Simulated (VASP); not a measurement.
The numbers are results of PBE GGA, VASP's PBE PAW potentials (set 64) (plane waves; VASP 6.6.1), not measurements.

A VASP calculation is set up with these files.

POSCAR:
```
Sb2Se3
1
   12.6488700000     0.0000000000     0.0000000000
    0.0000000000     4.0943960000     0.0000000000
    0.0000000000     0.0000000000    11.9853860000
Sb Se
8 12
Direct
  0.1403200000   0.7500000000   0.0380900000
  0.8596800000   0.2500000000   0.9619100000
  0.3596800000   0.2500000000   0.5380900000
  0.6403200000   0.7500000000   0.4619100000
  0.0338100000   0.2500000000   0.3295900000
  0.9661900000   0.7500000000   0.6704100000
  0.4661900000   0.7500000000   0.8295900000
  0.5338100000   0.2500000000   0.1704100000
  0.9483500000   0.7500000000   0.1275300000
  0.0516500000   0.2500000000   0.8724700000
  0.5516500000   0.2500000000   0.6275300000
  0.4483500000   0.7500000000   0.3724700000
  0.2053300000   0.2500000000   0.1921000000
  0.7946700000   0.7500000000   0.8079000000
  0.2946700000   0.7500000000   0.6921000000
  0.7053300000   0.2500000000   0.3079000000
  0.6273500000   0.7500000000   0.0541000000
  0.3726500000   0.2500000000   0.9459000000
  0.8726500000   0.2500000000   0.5541000000
  0.1273500000   0.7500000000   0.4459000000
```

**INCAR**
```
! general
SYSTEM   =  Sb2Se3
PREC     =  Accurate
ENCUT    =  390   ! plane-wave cut-off (eV)
LREAL    =  Auto
LASPH    =  .True.

! electronic loop
EDIFF    =  1E-6
NELM     =  100   ! most electronic steps
ALGO     =  Normal   ! blocked Davidson
LMAXMIX  =  4

! smearing
ISMEAR   =  0
SIGMA    =  0.01   ! width (eV)

! functional
GGA      =  PE   ! PBE

! ions
ISIF     =  2   ! forces and stress, cell fixed

! output
LWAVE    =  .False.
LCHARG   =  .False.
```

### KPOINTS
```
Automatic mesh
0
Gamma
1 3 1
0 0 0
```

POTCAR, in this order: Sb Se (PBE.64 set). Program: vasp_std.

What VASP printed:

OSZICAR:
```
       N       E                     dE             d eps       ncg     rms          rms(c)
DAV:   1     0.597947192872E+03    0.59795E+03   -0.34936E+04   268   0.108E+03
DAV:   2    -0.150313778314E+02   -0.61298E+03   -0.59190E+03   344   0.203E+02
DAV:   3    -0.806982898066E+02   -0.65667E+02   -0.64844E+02   312   0.725E+01
DAV:   4    -0.828144297827E+02   -0.21161E+01   -0.20948E+01   352   0.129E+01
DAV:   5    -0.828811526272E+02   -0.66723E-01   -0.66576E-01   320   0.226E+00    0.112E+01
DAV:   6    -0.801682116147E+02    0.27129E+01   -0.85058E+00   344   0.661E+00    0.749E+00
DAV:   7    -0.801897500964E+02   -0.21538E-01   -0.13659E+00   320   0.293E+00    0.275E+00
DAV:   8    -0.801876765883E+02    0.20735E-02   -0.81796E-02   360   0.888E-01    0.102E+00
DAV:   9    -0.801911245661E+02   -0.34480E-02   -0.15816E-02   344   0.473E-01    0.199E-01
DAV:  10    -0.801918162119E+02   -0.69165E-03   -0.27348E-03   312   0.173E-01    0.112E-01
DAV:  11    -0.801922273544E+02   -0.41114E-03   -0.70402E-04   344   0.773E-02    0.538E-02
DAV:  12    -0.801924125440E+02   -0.18519E-03   -0.20953E-04   328   0.501E-02    0.161E-02
DAV:  13    -0.801924571931E+02   -0.44649E-04   -0.68717E-05   304   0.256E-02    0.980E-03
DAV:  14    -0.801924640725E+02   -0.68794E-05   -0.74163E-06   304   0.847E-03    0.293E-03
DAV:  15    -0.801924657996E+02   -0.17270E-05   -0.24512E-06   240   0.460E-03    0.128E-03
DAV:  16    -0.801924662178E+02   -0.41826E-06   -0.28723E-07   200   0.164E-03
   1 F= -.80192466E+02 E0= -.80192466E+02  d E =-.792341E-42
```

OUTCAR:
```
------------------------ aborting loop because EDIFF is reached ----------------------------------------
  FORCE on cell =-STRESS in cart. coord.  units (eV):
  Direction    XX          YY          ZZ          XY          YZ          ZX
  --------------------------------------------------------------------------------------
  Total       -7.1758253     -7.0827633    -11.4954370      0.0000000      0.0000000      0.0000000
  in kB      -18.5220409    -18.2818320    -29.6717028      0.0000000      0.0000000      0.0000000
  external PRESSURE =     -22.1585252 kB  Pullay stress =       0.0000000 kB
  volume of cell :      620.72
      direct lattice vectors                 reciprocal lattice vectors
    12.648870000  0.000000000  0.000000000     0.079058446  0.000000000  0.000000000
     0.000000000  4.094396000  0.000000000     0.000000000  0.244236268  0.000000000
     0.000000000  0.000000000 11.985386000     0.000000000  0.000000000  0.083434943
 POSITION                                       TOTAL-FORCE (eV/Angst)
 -----------------------------------------------------------------------------------
      1.77489      3.07080      0.45652        -0.250911     -0.000000      0.278342
     10.87398      1.02360     11.52886         0.250911     -0.000000     -0.278342
      4.54955      1.02360      6.44922         0.250911      0.000000      0.278342
      8.09932      3.07080      5.53617        -0.250911      0.000000     -0.278342
      0.42766      1.02360      3.95026         0.422141      0.000000      0.073240
     12.22121      3.07080      8.03512        -0.422141      0.000000     -0.073240
      5.89678      3.07080      9.94296        -0.422141     -0.000000      0.073240
      6.75209      1.02360      2.04243         0.422141      0.000000     -0.073240
     11.99556      3.07080      1.52850         0.145974     -0.000000     -0.102772
      0.65331      1.02360     10.45689        -0.145974      0.000000      0.102772
      6.97775      1.02360      7.52119        -0.145974      0.000000     -0.102772
      5.67112      3.07080      4.46420         0.145974     -0.000000      0.102772
      2.59719      1.02360      2.30239        -0.310377     -0.000000     -0.225100
     10.05168      3.07080      9.68299         0.310377      0.000000      0.225100
      3.72724      3.07080      8.29509         0.310377      0.000000     -0.225100
      8.92163      1.02360      3.69030        -0.310377     -0.000000      0.225100
      7.93527      3.07080      0.64841        -0.148954      0.000000      0.167559
      4.71360      1.02360     11.33698         0.148954      0.000000     -0.167559
     11.03804      1.02360      6.64110         0.148954      0.000000      0.167559
      1.61083      3.07080      5.34428        -0.148954      0.000000     -0.167559
 -----------------------------------------------------------------------------------
    total drift:                                0.000000      0.000000     -0.000000
  FREE ENERGIE OF THE ION-ELECTRON SYSTEM (eV)
  ---------------------------------------------------
  free  energy   TOTEN  =       -80.1924662178 eV

  energy  without entropy=      -80.1924662178  energy(sigma->0) =      -80.19246622
```
(Selected blocks of OUTCAR.)

The structure is a computed database's Sb2Se3 entry with its cell scaled, so it is off equilibrium, and the negative pressure and sizeable forces aren't those of the relaxed crystal; how the phase stands against other phases isn't given here. The cell was not relaxed at this level. The k-mesh is coarse (spacing up to 0.52 per Å, 2π included), so the numbers may not be converged in it. The run is one of a series of settings (ENCUT = 390 against the base run), some of them coarse on purpose.
